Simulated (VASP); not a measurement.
Method: PBE GGA, VASP's PBE PAW potentials (set 64) (plane waves; VASP 6.6.1).

VASP ran on this input.

File KPOINTS:
```
kpoints
0
G
2 2 2
0 0 0
```

POSCAR:
```
WC
1
    0.0000000000     2.2919970000     2.2919970000
    2.2919970000     0.0000000000     2.2919970000
    2.2919970000     2.2919970000     0.0000000000
C W
1 1
Direct
  0.0000000000   0.0000000000   0.0000000000
  0.5000000000   0.5000000000   0.5000000000
```

**INCAR**
```
! general
SYSTEM =WC
PREC   =Accurate
ENCUT  =400
LREAL  =.False.
LASPH  =.True.

! electronic loop
EDIFF  =1E-6
NELM   =100
ALGO   =Normal
LMAXMIX=6

! smearing
ISMEAR =-1
SIGMA  =0.05

! functional
GGA    =PE

! ions
ISIF   =2

! output
LWAVE  =.False.
LCHARG =.False.
```

POTCAR, in this order: C W_sv (PBE.64 set). Program: vasp_std.

Output

File OSZICAR:
```
       N       E                     dE             d eps       ncg     rms          rms(c)
DAV:   1     0.116025750288E+03    0.11603E+03   -0.96492E+03    78   0.132E+03
DAV:   2    -0.197194729004E+02   -0.13575E+03   -0.12909E+03    83   0.354E+02
DAV:   3    -0.247635725677E+02   -0.50441E+01   -0.45805E+01   124   0.579E+01
DAV:   4    -0.248053261411E+02   -0.41754E-01   -0.41752E-01    78   0.589E+00
DAV:   5    -0.248059593056E+02   -0.63316E-03   -0.63316E-03    88   0.648E-01    0.243E+01
DAV:   6    -0.195421495059E+02    0.52638E+01   -0.19393E+01    88   0.349E+01    0.494E+00
DAV:   7    -0.195258745598E+02    0.16275E-01   -0.39261E-01    93   0.527E+00    0.355E+00
DAV:   8    -0.196392650982E+02   -0.11339E+00   -0.71416E-01    83   0.666E+00    0.346E+00
DAV:   9    -0.195073983644E+02    0.13187E+00   -0.10324E-01    88   0.320E+00    0.153E+00
DAV:  10    -0.194609297135E+02    0.46469E-01   -0.40643E-02    83   0.144E+00    0.887E-01
DAV:  11    -0.194499691327E+02    0.10961E-01   -0.33121E-02    83   0.147E+00    0.574E-01
DAV:  12    -0.194483428443E+02    0.16263E-02   -0.77896E-04    88   0.260E-01    0.361E-01
DAV:  13    -0.194471639664E+02    0.11789E-02   -0.14930E-03    83   0.300E-01    0.482E-02
DAV:  14    -0.194471454334E+02    0.18533E-04   -0.29012E-05    88   0.517E-02    0.936E-03
DAV:  15    -0.194471451535E+02    0.27991E-06   -0.43821E-07    39   0.772E-03
   1 F= -.19447145E+02 E0= -.19425748E+02  d E =-.427935E-01
```

OUTCAR:
```
------------------------ aborting loop because EDIFF is reached ----------------------------------------
  FORCE on cell =-STRESS in cart. coord.  units (eV):
  Direction    XX          YY          ZZ          XY          YZ          ZX
  --------------------------------------------------------------------------------------
  Total       -4.6721316     -4.6721316     -4.6721316      0.0000000      0.0000000     -0.0000000
  in kB     -310.8518928   -310.8518928   -310.8518928      0.0000000      0.0000000     -0.0000000
  external PRESSURE =    -310.8518928 kB  Pullay stress =       0.0000000 kB
  volume of cell :       24.08
      direct lattice vectors                 reciprocal lattice vectors
     0.000000000  2.291997000  2.291997000    -0.218150373  0.218150373  0.218150373
     2.291997000  0.000000000  2.291997000     0.218150373 -0.218150373  0.218150373
     2.291997000  2.291997000  0.000000000     0.218150373  0.218150373 -0.218150373
 POSITION                                       TOTAL-FORCE (eV/Angst)
 -----------------------------------------------------------------------------------
      0.00000      0.00000      0.00000        -0.000000      0.000000     -0.000000
      2.29200      2.29200      2.29200         0.000000     -0.000000      0.000000
 -----------------------------------------------------------------------------------
    total drift:                                0.000000     -0.000000      0.000000
  FREE ENERGIE OF THE ION-ELECTRON SYSTEM (eV)
  ---------------------------------------------------
  free  energy   TOTEN  =       -19.4471451535 eV

  energy  without entropy=      -19.4043516669  energy(sigma->0) =      -19.42574841
```
(Selected blocks of OUTCAR.)

### OUTCAR
```
 val. band max:       10.4984706804   @ k =   0.0000   0.0000   0.0000

 cond. band min:      10.6559129273   @ k =   0.5000   0.5000   0.0000


 Fermi energy:        10.5694557769

 k-point     1 :       0.0000    0.0000    0.0000
  band No.  band energies     occupation
      1     -65.9168      2.00000
      2     -29.8309      2.00000
      3     -29.8309      2.00000
      4     -29.8309      2.00000
      5      -3.7415      2.00000
      6       7.7860      2.00000
      7       7.7860      2.00000
      8       7.7860      2.00000
      9       9.2349      2.00000
     10       9.2349      2.00000
     11      10.4985      1.61059
     12      10.4985      1.61059
     13      10.4985      1.61058

 k-point     2 :       0.5000    0.0000    0.0000
  band No.  band energies     occupation
      1     -65.8991      2.00000
      2     -30.1555      2.00000
      3     -29.8705      2.00000
      4     -29.8705      2.00000
      5       0.2872      2.00000
      6       1.9286      2.00000
      7       4.9613      2.00000
      8       4.9613      2.00000
      9      10.7738      0.03301
     10      10.7738      0.03301
     11      12.0732      0.00000
     12      15.2880      0.00000
     13      18.1798      0.00000

 k-point     3 :       0.5000    0.5000    0.0000
  band No.  band energies     occupation
      1     -65.8932      2.00000
      2     -30.1266      2.00000
      3     -29.9496      2.00000
      4     -29.9496      2.00000
      5      -1.5102      2.00000
      6       5.3596      2.00000
      7       5.6389      2.00000
      8       8.8787      2.00000
      9       8.8787      2.00000
     10      10.6559      0.30139
     11      11.6615      0.00000
     12      11.6615      0.00000
     13      14.4241      0.00000
```

At this cut-off the stress carries a Pulay error, which pulls relaxed volumes low.  Unless said otherwise, spin-orbit coupling is left out, though it shifts the bands of the heavy elements here.

The structure was generated: WC was put into an ordered model structure, which need not be its known phase. The cell was not relaxed at this level. The k-mesh is coarse (spacing up to 1.19 per Å, 2π included), so the numbers may not be converged in it. The run is one of a series of settings (KPOINTS 2×2×2 Γ-centred mesh against the base run), some of them coarse on purpose. VASP warned that the highest band is occupied, so more bands are needed.
